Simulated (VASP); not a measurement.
Consider the following.

```xyz
10
Lattice="3.6569 0.0000 0.0000 0.0000 5.6438 0.0000 0.0000 0.0000 30.8634" Properties=species:S:1:pos:R:3 pbc="T T T"
Y      1.8285     2.8219     9.7463
Y      0.0000     0.0000     8.6186
Y      0.0000     2.8219    12.7910
Y      1.8285     0.0000    11.6445
Y      1.8285     2.8219    15.9833
Y      0.0000     0.0000    14.8801
Y      0.0000     2.8219    19.2189
Y      1.8285     0.0000    18.0724
Y      1.8285     2.8219    22.2448
Y      0.0000     0.0000    21.1171
```

All values below come from PBE GGA, VASP's PBE PAW potentials (set 64) (plane waves; VASP 6.6.1). Numerical set-up: PREC = Normal, 400 eV cut-off, 8×5×1 Γ-centred mesh, first-order Methfessel-Paxton smearing of 0.10 eV, potentials Y_sv.

Q: Predict the energy per atom (σ→0), band gap (on the k-mesh) with the smallest direct gap where there is one.

A: 
```yaml
band gap (on the k-mesh): none (metal, semimetal or under 0.01 eV)
energy per atom (σ→0): -6.179 eV/atom
```

Total energies compare only between runs with the same potentials, cut-off and functional.

The cell is a thin slab with vacuum, built from Y (hcp): (100) face.
